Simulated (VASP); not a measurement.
OSZICAR of a VASP run on SrTe (rock salt):

File OSZICAR:
```
       N       E                     dE             d eps       ncg     rms          rms(c)
DAV:   1     0.184200952841E+02    0.18420E+02   -0.62231E+03   384   0.961E+02
DAV:   2    -0.446033338379E+02   -0.63023E+02   -0.59603E+02   460   0.188E+02
DAV:   3    -0.485200963758E+02   -0.39168E+01   -0.38759E+01   588   0.404E+01
DAV:   4    -0.486932588427E+02   -0.17316E+00   -0.17274E+00   548   0.789E+00
DAV:   5    -0.486972151172E+02   -0.39563E-02   -0.39557E-02   540   0.111E+00    0.135E+01
DAV:   6    -0.444046891246E+02    0.42925E+01   -0.18880E+00   532   0.852E+00    0.930E+00
DAV:   7    -0.454118678919E+02   -0.10072E+01   -0.85780E-01   528   0.889E+00    0.176E+00
DAV:   8    -0.452141405847E+02    0.19773E+00   -0.60766E-01   484   0.644E+00    0.249E+00
DAV:   9    -0.445142523627E+02    0.69989E+00   -0.20689E-01   404   0.446E+00    0.909E-01
DAV:  10    -0.445865941531E+02   -0.72342E-01   -0.42162E-02   460   0.201E+00    0.583E-01
DAV:  11    -0.445149382701E+02    0.71656E-01   -0.46463E-02   412   0.219E+00    0.717E-01
DAV:  12    -0.445415703918E+02   -0.26632E-01   -0.22528E-02   392   0.160E+00    0.342E-01
DAV:  13    -0.445818132207E+02   -0.40243E-01   -0.99005E-03   408   0.858E-01    0.208E-01
DAV:  14    -0.445873580206E+02   -0.55448E-02   -0.56494E-03   412   0.846E-01    0.200E-01
DAV:  15    -0.445882183874E+02   -0.86037E-03   -0.11017E-03   456   0.351E-01    0.761E-02
DAV:  16    -0.445883311451E+02   -0.11276E-03   -0.36871E-05   492   0.618E-02    0.716E-02
DAV:  17    -0.445884001167E+02   -0.68972E-04   -0.19753E-05   452   0.531E-02    0.419E-02
DAV:  18    -0.445884563732E+02   -0.56256E-04   -0.60263E-05   536   0.827E-02    0.169E-02
DAV:  19    -0.445884530964E+02    0.32768E-05   -0.54011E-06   528   0.183E-02    0.141E-02
DAV:  20    -0.445884642475E+02   -0.11151E-04   -0.87770E-07   324   0.112E-02    0.118E-02
DAV:  21    -0.445884642967E+02   -0.49237E-07   -0.62620E-06   440   0.243E-02
   1 F= -.44588464E+02 E0= -.44588464E+02  d E =-.445885E+02
       N       E                     dE             d eps       ncg     rms          rms(c)
DAV:   1    -0.446366633314E+02   -0.48199E-01   -0.13510E+00   392   0.914E+00    0.149E+00
DAV:   2    -0.446051734631E+02    0.31490E-01   -0.11392E-01   524   0.266E+00    0.936E-01
DAV:   3    -0.445917095780E+02    0.13464E-01   -0.38006E-02   608   0.136E+00    0.472E-01
DAV:   4    -0.445919395304E+02   -0.22995E-03   -0.33049E-03   444   0.602E-01    0.307E-01
DAV:   5    -0.445913087173E+02    0.63081E-03   -0.46653E-03   568   0.645E-01    0.821E-02
DAV:   6    -0.445923395481E+02   -0.10308E-02   -0.19110E-03   392   0.560E-01    0.863E-02
DAV:   7    -0.445925508152E+02   -0.21127E-03   -0.12423E-04   476   0.128E-01    0.318E-02
DAV:   8    -0.445925595796E+02   -0.87644E-05   -0.71378E-05   436   0.100E-01    0.125E-02
DAV:   9    -0.445925830209E+02   -0.23441E-04   -0.71750E-05   440   0.110E-01    0.922E-03
DAV:  10    -0.445925758086E+02    0.72122E-05   -0.19940E-05   392   0.561E-02    0.363E-03
DAV:  11    -0.445925831717E+02   -0.73631E-05   -0.37520E-06   440   0.232E-02    0.304E-03
DAV:  12    -0.445925839861E+02   -0.81444E-06   -0.29491E-07   296   0.639E-03
   2 F= -.44592584E+02 E0= -.44592584E+02  d E =-.411969E-02
       N       E                     dE             d eps       ncg     rms          rms(c)
DAV:   1    -0.445944937352E+02   -0.19106E-02   -0.50278E-02   408   0.176E+00    0.299E-01
DAV:   2    -0.445932609529E+02    0.12328E-02   -0.40373E-03   492   0.517E-01    0.173E-01
DAV:   3    -0.445927046729E+02    0.55628E-03   -0.17384E-03   608   0.297E-01    0.844E-02
DAV:   4    -0.445927799464E+02   -0.75274E-04   -0.12312E-04   436   0.114E-01    0.515E-02
DAV:   5    -0.445927698908E+02    0.10056E-04   -0.10766E-04   572   0.101E-01    0.178E-02
DAV:   6    -0.445928155782E+02   -0.45687E-04   -0.51410E-05   404   0.872E-02    0.125E-02
DAV:   7    -0.445928137206E+02    0.18575E-05   -0.49784E-06   620   0.210E-02    0.762E-03
DAV:   8    -0.445928140819E+02   -0.36121E-06   -0.47995E-08   256   0.215E-03
   3 F= -.44592814E+02 E0= -.44592814E+02  d E =-.434979E-02
```

Problem. Which electronic solver shows in the log?

Solution. It is blocked Davidson (ALGO = Normal, or the opening steps of other solvers). The INCAR had ALGO = Normal.

Problem. Can the final energy be trusted as converged?

Solution. The calculation finished and met its thresholds. It stopped with EDIFF = 1E-6, NELM = 100, NSW = 60 and EDIFFG = -0.01 after 3 ionic steps (r2SCAN meta-GGA, plane waves, VASP's PBE PAW potentials (set 64)). Energy and stress use the plane-wave basis of the starting cell.

The compound is SrTe in the rock salt structure. This run relaxes it. Symmetry was kept, so distortions that lower it aren't found.
